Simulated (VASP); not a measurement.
Level of theory: revPBE GGA, VASP's PBE PAW potentials (set 64) (plane waves; VASP 6.6.1).

VASP input:

POSCAR:
```
Ag atom
26.0
  0.4615384615   0.0000000000   0.0000000000
  0.0000000000   0.4807692308   0.0000000000
  0.0000000000   0.0000000000   0.5000000000
Ag
1
Cart
  0.0000000000   0.0000000000   0.0000000000
```

**KPOINTS**
```
K-points
0
Gamma
  1 1 1
```

**INCAR**
```
! general
SYSTEM  = Ag atom
PREC    = Normal
ENCUT   = 520
LREAL   = .FALSE.
LASPH   = .TRUE.
ISYM    = 0

! electronic loop
EDIFF   = 1E-6
NELM    = 200
ALGO    = All
LMAXMIX = 4

! smearing
ISMEAR  = 0
SIGMA   = 0.01

! functional
GGA     = RE

! spin
ISPIN   = 2
MAGMOM  = 1
NUPDOWN = 1

! output
LWAVE   = .FALSE.
LCHARG  = .FALSE.
LORBIT  = 10
```

POTCAR, in this order: Ag (PBE.64 set). Program: vasp_gam. Read from the step before: WAVECAR.

The resulting files:

OUTCAR:
```
 ion  position               nearest neighbor table
   1  0.000  0.000  0.000-
 Subroutine IBZKPT returns following result:
 Found      1 irreducible k-points:

 Following reciprocal coordinates:
            Coordinates               Weight
  0.000000  0.000000  0.000000      1.000000
   k-points           NKPTS =      1   k-points in BZ     NKDIM =      1   number of bands    NBANDS=     10
   number of dos      NEDOS =    301   number of ions     NIONS =      1
   total plane-waves  NPLWV = 392000
   dimension x,y,z NGX =    70 NGY =   70 NGZ =   80
   dimension x,y,z NGXF=   140 NGYF=  140 NGZF=  160
   ions per type =               1
   PREC   = normal    normal or accurate (medium, high low for compatibility)
   ISTART =      1    job   : 0-new  1-cont  2-samecut
   ICHARG =      0    charge: 1-file 2-atom 10-const
   ISPIN  =      2    spin polarized calculation?
   LNONCOLLINEAR =      F non collinear calculations
   LSORBIT =      F    spin-orbit coupling
   INIWAV =      1    electr: 0-lowe 1-rand  2-diag
   ENCUT  =  520.0 eV  38.22 Ry    6.18 a.u.  22.31 23.24 24.17*2*pi/ulx,y,z
   NELM   =    200;   NELMIN=  2; NELMDL=  0     # of ELM steps
   EDIFF  = 0.1E-05   stopping-criterion for ELM
   LREAL  =      F    real-space projection
...
```

OSZICAR:
```
       N       E                     dE             d eps       ncg     rms           ort
SDA:   1    -0.211953712563E+00   -0.21195E+00    0.00000E+00    10   0.428E-02   0.000E+00
CGA:   2    -0.212729648631E+00   -0.77594E-03   -0.77499E-03    10   0.825E-03  -0.533E-04
CGA:   3    -0.212972655541E+00   -0.24301E-03   -0.24225E-03    10   0.860E-04   0.781E-05
CGA:   4    -0.213011027178E+00   -0.38372E-04   -0.38520E-04    10   0.186E-04  -0.645E-06
CGA:   5    -0.213020527012E+00   -0.94998E-05   -0.99571E-05    10   0.578E-05  -0.148E-05
CGA:   6    -0.213022355449E+00   -0.18284E-05   -0.18007E-05    10   0.121E-05   0.366E-06
 trl   7    -0.213022354801E+00    0.64847E-09   -0.67132E-06    10   0.129E-05  -0.201E-05
SDA:   8    -0.213022972946E+00   -0.61750E-06   -0.67132E-06    10   0.912E-06  -0.514E-06
   1 F= -.21302297E+00 E0= -.21302297E+00  d E =-.415933E-14  mag=     1.0000
```

### OUTCAR
```
------------------------ aborting loop because EDIFF is reached ----------------------------------------
  FORCE on cell =-STRESS in cart. coord.  units (eV):
  Direction    XX          YY          ZZ          XY          YZ          ZX
  --------------------------------------------------------------------------------------
  Total       -0.0112175     -0.0074192     -0.0090517      0.0000000      0.0000000     -0.0000000
  in kB       -0.0092166     -0.0060958     -0.0074372      0.0000000      0.0000000     -0.0000000
  external PRESSURE =      -0.0075832 kB  Pullay stress =       0.0000000 kB
  volume of cell :     1950.00
      direct lattice vectors                 reciprocal lattice vectors
    12.000000000  0.000000000  0.000000000     0.083333333  0.000000000  0.000000000
     0.000000000 12.500000000  0.000000000     0.000000000  0.080000000  0.000000000
     0.000000000  0.000000000 13.000000000     0.000000000  0.000000000  0.076923077
 POSITION                                       TOTAL-FORCE (eV/Angst)
 -----------------------------------------------------------------------------------
      0.00000      0.00000      0.00000         0.000000      0.000000     -0.000000
 -----------------------------------------------------------------------------------
    total drift:                                0.000000      0.000000     -0.000000
  FREE ENERGIE OF THE ION-ELECTRON SYSTEM (eV)
  ---------------------------------------------------
  free  energy   TOTEN  =        -0.2130229729 eV

  energy  without entropy=       -0.2130229729  energy(sigma->0) =       -0.21302297

 total charge

# of ion       s       p       d       tot
------------------------------------------
    1        0.369   0.000   9.343   9.712

 magnetization (x)

# of ion       s       p       d       tot
------------------------------------------
    1        0.369   0.000  -0.026   0.343
```
(Selected blocks of OUTCAR.)

**OUTCAR**
```
 val. band max:       -4.5316534090   @ k =   0.0000   0.0000   0.0000

 cond. band min:      -3.7273838662   @ k =   0.0000   0.0000   0.0000


 Fermi energy:        -4.4674454673

 spin component 1

 k-point     1 :       0.0000    0.0000    0.0000
  band No.  band energies     occupation
      1      -7.3163      1.00000
      2      -7.3163      1.00000
      3      -7.3163      1.00000
      4      -7.3162      1.00000
      5      -7.3162      1.00000
      6      -4.5317      1.00000
      7      -0.8067      0.00000
      8      -0.7989      0.00000
      9      -0.7887      0.00000
     10      -0.2465      0.00000

 Fermi energy:        -7.0514916908

 spin component 2

 k-point     1 :       0.0000    0.0000    0.0000
  band No.  band energies     occupation
      1      -7.1082      1.00000
      2      -7.1082      1.00000
      3      -7.1082      1.00000
      4      -7.1082      1.00000
      5      -7.1081      1.00000
      6      -3.7274      0.00000
      7      -0.1368      0.00000
      8      -0.1255      0.00000
      9      -0.1125      0.00000
     10       0.1144      0.00000
```

The atom is in its ground configuration, 4d10 5s1, with one unpaired s electron.

The cell is a free atom in a box.
